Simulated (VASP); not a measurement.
ScAl3 in the tetragonal D0_22 structure (space group I4/mmm), not the cubic L1_2 structure (Pm-3m) of the known compound: the formation energy from VASP (plane waves, PAW) at several levels of theory. The references are the elements' solids at the same level; no temperature or zero-point terms are added.

| level | formation energy (eV/atom) |
|---|---|
| LDA | -0.392 |
| r2SCAN | -0.379 |

The cell of the LDA run:

```xyz
4
Lattice="-1.9753 1.9753 4.3432 1.9753 -1.9753 4.3432 1.9753 1.9753 -4.3432" Properties=species:S:1:pos:R:3 pbc="T T T"
Sc     0.0000     0.0000     0.0000
Al     0.0000     1.9753     2.1716
Al     1.9753     0.0000     2.1716
Al     0.0000     0.0000     4.3432
```

Only levels that ran to the end are used. Left out are those held back, those with too coarse a band path, GW runs whose mesh misses a band edge, hybrids' fits of cells that aren't cubic and levels without matching references; a question may draw on a part of the rest.
